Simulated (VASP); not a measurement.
OSZICAR of a VASP run on KCl (rock salt):

File OSZICAR:
```
       N       E                     dE             d eps       ncg     rms          rms(c)
DAV:   1     0.812146017111E+02    0.81215E+02   -0.64760E+03   480   0.997E+02
DAV:   2    -0.148646693629E+02   -0.96079E+02   -0.91459E+02   648   0.262E+02
DAV:   3    -0.204956535145E+02   -0.56310E+01   -0.56078E+01   608   0.578E+01
DAV:   4    -0.206906729352E+02   -0.19502E+00   -0.19460E+00   812   0.103E+01
DAV:   5    -0.206922551223E+02   -0.15822E-02   -0.15821E-02   616   0.100E+00    0.332E+00
DAV:   6    -0.165510781344E+02    0.41412E+01   -0.16000E+00   656   0.132E+01    0.303E+00
DAV:   7    -0.161757804479E+02    0.37530E+00   -0.37837E-01   828   0.706E+00    0.828E-01
DAV:   8    -0.172996025224E+02   -0.11238E+01   -0.41771E-01   536   0.571E+00    0.126E+00
DAV:   9    -0.164166209664E+02    0.88298E+00   -0.15336E-01   532   0.412E+00    0.946E-01
DAV:  10    -0.164745559919E+02   -0.57935E-01   -0.23775E-01   488   0.532E+00    0.263E-01
DAV:  11    -0.164905342171E+02   -0.15978E-01   -0.12339E-02   600   0.141E+00    0.243E-01
DAV:  12    -0.164649808723E+02    0.25553E-01   -0.16866E-02   492   0.171E+00    0.256E-01
DAV:  13    -0.164718452844E+02   -0.68644E-02   -0.12684E-02   488   0.142E+00    0.116E-01
DAV:  14    -0.164992441405E+02   -0.27399E-01   -0.57114E-03   488   0.999E-01    0.693E-02
DAV:  15    -0.164986595928E+02    0.58455E-03   -0.12929E-04   724   0.107E-01    0.917E-02
DAV:  16    -0.165024538707E+02   -0.37943E-02   -0.18459E-03   492   0.530E-01    0.465E-02
DAV:  17    -0.165024786358E+02   -0.24765E-04   -0.16751E-04   544   0.123E-01    0.253E-02
DAV:  18    -0.165024945972E+02   -0.15961E-04   -0.17265E-05   592   0.481E-02    0.159E-02
DAV:  19    -0.165025000955E+02   -0.54983E-05   -0.82119E-06   552   0.291E-02    0.126E-02
DAV:  20    -0.165025028720E+02   -0.27764E-05   -0.29022E-06   584   0.181E-02    0.554E-03
DAV:  21    -0.165025026954E+02    0.17658E-06   -0.30917E-07   436   0.697E-03
   1 F= -.16502503E+02 E0= -.16502503E+02  d E =-.165025E+02
```

Question: Which electronic solver shows in the log?

Answer: It is blocked Davidson (ALGO = Normal, or the opening steps of other solvers). The INCAR had ALGO = Normal.

Question: Can the final energy be trusted as converged?

Answer: The calculation finished and met its thresholds. It stopped with EDIFF = 1E-6, NELM = 100, NSW = 60 and EDIFFG = -0.01 after 1 ionic step (r2SCAN meta-GGA, plane waves, VASP's PBE PAW potentials (set 64)).

The compound is KCl in the rock salt structure. The cell was free to relax at this level (ISIF = 3), but the starting cell (a = 6.29 Å) already met the threshold, so it did not change.
